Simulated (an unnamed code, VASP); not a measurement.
## Ru ((10-13) twin boundary in hcp Ru) in two plane-wave programs

One calculation is typed for both programs; each brings its own data sets. How far apart do they land? The cell is taken from a series of runs on this material, whose earlier steps may have relaxed, scaled, displaced or heated it; both programs get it as it stands.

Method: plane waves, with VASP 6.6.1 beside it; PBE, in the unnamed code.

### Step 1. The starting structure

The cell holds 70 atoms: 70 Ru. Its edges and angles: a = 9.201 Å, b = 5.430 Å, c = 22.213 Å, α = 90.0°, β = 90.0°, γ = 63.7°. It derives from Ru. Two grains of Ru, one the mirror image of the other in the boundary plane, two boundaries a cell; of 6 trial joints (lateral shifts, openings, close atoms taken out) the lowest after a short relaxation with the MACE-MP-0b2 potential was kept (shift [0, 0] of the surface cell, opening 0.00 A, one of each pair under 1.88 A removed), then its atoms and the cell's length along the normal were relaxed with that potential. Lattice constants are starting values near those of PBE. The structure's axis is c.

### Step 2. VASP: single point, PBE

With cell and atoms fixed, the geometry can't cause a difference; cores, projectors, grids and the points listed under the comparison can.

Lines of VASP's logs that name or quote its potential files are left out.

Input file INCAR:

```
SYSTEM = Ru
PREC = Accurate
ENCUT = 400
EDIFF = 1E-06
NELM = 120
ISMEAR = -1
SIGMA = 0.1
LREAL = Auto
ALGO = Normal
GGA = PE
NBANDS = 568
LASPH = .TRUE.
LORBIT = 11
LWAVE = .FALSE.
LCHARG = .FALSE.
ISIF = 2
GGA_COMPAT = .FALSE.
KPAR = 4
```

Input file POSCAR:

```
Ru
1.0
    9.2010600000      0.0000000000      0.0000000000
    2.4033800000      4.8691500000      0.0000000000
    0.0000000000      0.0000000000     22.2132500000
Ru
70
Direct
    0.2312300000      0.0765800000      0.9997800000
    0.9342600000      0.2993100000      0.0525700000
    0.4908400000      0.1318700000      0.0548700000
    0.1837900000      0.3621600000      0.1018500000
    0.7221200000      0.2084100000      0.1128600000
    0.4304900000      0.4271400000      0.1572900000
    0.9719100000      0.2710700000      0.1715300000
    0.6741400000      0.4944000000      0.2153600000
    0.2180800000      0.3364400000      0.2226300000
    0.9212300000      0.0590800000      0.2723500000
    0.4621300000      0.4034100000      0.2794500000
    0.1662600000      0.1253100000      0.3238900000
    0.7085700000      0.4685700000      0.3365600000
    0.4134400000      0.1899200000      0.3803400000
    0.9549350000      0.0338000000      0.3931900000
    0.6633600000      0.2524800000      0.4386000000
    0.1970000000      0.1022500000      0.4434300000
    0.9075100000      0.3193700000      0.4995100000
    0.4426900000      0.1679800000      0.4998600000
    0.9340100000      0.2994900000      0.9470100000
    0.4904700000      0.1321500000      0.9444400000
    0.1835800000      0.3623200000      0.8977500000
    0.7221600000      0.2083800000      0.8865400000
    0.4303400000      0.4272400000      0.8421900000
    0.9719300000      0.2710500000      0.8281000000
    0.6743000000      0.4942800000      0.7841000000
    0.2178600000      0.3366000000      0.7769000000
    0.9214200000      0.0589400000      0.7270900000
    0.4620500000      0.4034600000      0.7200200000
    0.1660600000      0.1254500000      0.6756300000
    0.7088800000      0.4683400000      0.6629000000
    0.4134200000      0.1899300000      0.6190600000
    0.9550300000      0.0337300000      0.6060200000
    0.6634700000      0.2524000000      0.5607900000
    0.1968700000      0.1023500000      0.5559700000
    0.2312300000      0.5765800000      0.9997800000
    0.9342600000      0.7993100000      0.0525700000
    0.4908400000      0.6318700000      0.0548700000
    0.1837900000      0.8621600000      0.1018500000
    0.7221200000      0.7084100000      0.1128600000
    0.4304900000      0.9271400000      0.1572900000
    0.9719100000      0.7710700000      0.1715300000
    0.6741400000      0.9944000000      0.2153600000
    0.2180800000      0.8364400000      0.2226300000
    0.9212300000      0.5590800000      0.2723500000
    0.4621300000      0.9034100000      0.2794500000
    0.1662600000      0.6253100000      0.3238900000
    0.7085700000      0.9685700000      0.3365600000
    0.4134400000      0.6899200000      0.3803400000
    0.9549350000      0.5338000000      0.3931900000
    0.6633600000      0.7524800000      0.4386000000
    0.1970000000      0.6022500000      0.4434300000
    0.9075100000      0.8193700000      0.4995100000
    0.4426900000      0.6679800000      0.4998600000
    0.9340100000      0.7994900000      0.9470100000
    0.4904700000      0.6321500000      0.9444400000
    0.1835800000      0.8623200000      0.8977500000
    0.7221600000      0.7083800000      0.8865400000
    0.4303400000      0.9272400000      0.8421900000
    0.9719300000      0.7710500000      0.8281000000
    0.6743000000      0.9942800000      0.7841000000
    0.2178600000      0.8366000000      0.7769000000
    0.9214200000      0.5589400000      0.7270900000
    0.4620500000      0.9034600000      0.7200200000
    0.1660600000      0.6254500000      0.6756300000
    0.7088800000      0.9683400000      0.6629000000
    0.4134200000      0.6899300000      0.6190600000
    0.9550300000      0.5337300000      0.6060200000
    0.6634700000      0.7524000000      0.5607900000
    0.1968700000      0.6023500000      0.5559700000
```

Input file KPOINTS:

```
Automatic mesh
0
Gamma
2 3 1
0 0 0
```

PAW data sets: Ru_pv (PBE family, release 64).

The run is started by

```bash
$ mpirun -np 8 vasp_std
```

Numbers of over 12 decimals in the logs are rounded to 6 here.

Output:

```text
[banner, memory and clock lines left out]
running    8 mpi-ranks, on    1 nodes
[...]
|                                                                             |
|           W    W    AA    RRRRR   N    N  II  N    N   GGGG   !!!           |
|           W    W   A  A   R    R  NN   N  II  NN   N  G    G  !!!           |
|           W    W  A    A  R    R  N N  N  II  N N  N  G       !!!           |
|           W WW W  AAAAAA  RRRRR   N  N N  II  N  N N  G  GGG   !            |
|           WW  WW  A    A  R   R   N   NN  II  N   NN  G    G                |
|           W    W  A    A  R    R  N    N  II  N    N   GGGG   !!!           |
|                                                                             |
|     For optimal performance we recommend to set                             |
|       NCORE = 2 up to number-of-cores-per-socket                            |
|     NCORE specifies how many cores store one orbital (NPAR=cpu/NCORE).      |
|     This setting can greatly improve the performance of VASP for DFT.       |
[...]
|                                                                             |
|        The reciprocal lattice is simple monoclinic,                         |
|        whereas your k-lattice is base centered orthorhombic.                |
|                                                                             |
|     Results are often still useful ...                                      |
|                                                                             |

 POSCAR, INCAR and KPOINTS ok, starting setup
[...]
entering main loop
       N       E                     dE             d eps       ncg     rms          rms(c)
DAV:   1     0.118657674723E+05    0.11866E+05   -0.50843E+05  4736   0.159E+03
DAV:   2    -0.327806720727E+02   -0.11899E+05   -0.11592E+05  4632   0.552E+02
DAV:   3    -0.642251425264E+03   -0.60947E+03   -0.56965E+03  6024   0.113E+02
DAV:   4    -0.683378130460E+03   -0.41127E+02   -0.39588E+02  5776   0.213E+01
[...]
DAV:  30    -0.638713538911E+03   -0.12561E-06   -0.11509E-05  5096   0.989E-03    0.203E-02
DAV:  31    -0.638713537152E+03    0.17586E-05   -0.63140E-06  4760   0.835E-03    0.932E-03
DAV:  32    -0.638713537351E+03   -0.19936E-06   -0.11485E-06  3136   0.370E-03
   1 F= -.63871354E+03 E0= -.63759839E+03  d E =-.223030E+01
```

OUTCAR, selected parts (step 2):

```text
 POSITION                                       TOTAL-FORCE (eV/Angst)
 -----------------------------------------------------------------------------------
      2.31161      0.37288     22.20836         0.963129     -0.474616      0.000601
      9.31554      1.45739      1.16775         0.020720     -0.010825     -0.182325
      4.83318      0.64209      1.21884        -0.471296      0.232079      0.606159
      2.56147      1.76341      2.26242         0.039608     -0.019788     -0.034345
      7.14516      1.01478      2.50699         0.100797     -0.048249      0.122288
      4.98754      2.07981      3.49392        -0.026269      0.013441      0.204703
      9.59409      1.31988      3.81024         0.112046     -0.056197      0.107465
      7.39103      2.40731      4.78385         0.060063     -0.031232     -0.161002
      2.81516      1.63818      4.94534         0.000382     -0.000676      0.167671
      8.61828      0.28767      6.04978        -0.014737      0.006675     -0.266743
      5.22163      1.96426      6.20749         0.135486     -0.069356     -0.157731
      1.83094      0.61015      7.19465        -0.096608      0.048733      0.057754
      7.64575      2.28154      7.47609        -0.165652      0.082823     -0.030497
      4.26054      0.92475      8.44859        -0.268911      0.132998      0.058242
[...]
-----------------------------------------------------------------------------------
    total drift:                               -0.002929     -0.016414     -0.000923

  FREE ENERGIE OF THE ION-ELECTRON SYSTEM (eV)
  ---------------------------------------------------
  free  energy   TOTEN  =      -638.7135373515 eV

  energy  without entropy=     -636.4832397547  energy(sigma->0) =     -637.59838855
```

The run ends at a pressure of -3.42 GPa, with forces up to 1.1 eV/Å.

(Part 1 of 2 ends here.)

[Lines on the potential files, build, host, timing and source positions are cut from VASP's logs without a mark.]

[Logs are printed without paths, hosts, clocks, repeated set-up lines and the standing remarks that a program may print on its own settings, such as how far it seeks lower states.]

[Hosts, paths, dates, database ids (printed as entryN), source tags and the programs' standing remarks are cut or masked in the printed files.]

[VASP runs that did not converge can be left out without a line of their own.]
